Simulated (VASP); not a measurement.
ZrO2 (fluorite) is relaxed at rising pressure, each step from the one before. Symmetry mostly holds the structure type, and other phases were not tried. The mesh follows the cell, and a change of mesh leaves a small step in the series.

Consider the following.

```
CELL_PARAMETERS angstrom
      0.00000     2.51483     2.51483
      2.51483     0.00000     2.51483
      2.51483     2.51483     0.00000
ATOMIC_POSITIONS crystal
  Zr 0.00000 0.00000 0.00000
  O  0.25000 0.25000 0.25000
  O  0.75000 0.75000 0.75000
```

These are LDA (Ceperley-Alder, Perdew-Zunger), VASP's LDA PAW potentials (set 64) (plane waves; VASP 6.6.1) values and carry that method's errors. Settings: 620 eV cut-off, 8×8×8 Γ-centred mesh, Gaussian smearing of 0.050 eV, potentials Zr_sv O.

```tsv
P (GPa)	V (Å³/atom)	H − H(0) (eV/atom)	space group	gap on the mesh (eV)	k-mesh
0	10.60	0.000	Fm-3m	3.33	8×8×8
5	10.42	0.329	Fm-3m	3.37	8×8×8
10	10.25	0.652	Fm-3m	3.41	8×8×8
20	9.95	1.282	Fm-3m	3.49	8×8×8
30	?	?	Fm-3m	3.55	8×8×8
45	?	?	Fm-3m	3.64	8×8×8
```

**Question.** What belongs in the gaps?

**Answer.** 
- 45, V (Å³/atom): 9.34
- 45, H − H(0) (eV/atom): 2.786
- 30, V (Å³/atom): 9.68
- 30, H − H(0) (eV/atom): 1.895

Pressures at which the relaxation failed are left out.

The compound is ZrO2 in the fluorite structure, the high-temperature cubic form, which is unstable at 0 K; the monoclinic form is the stable one.
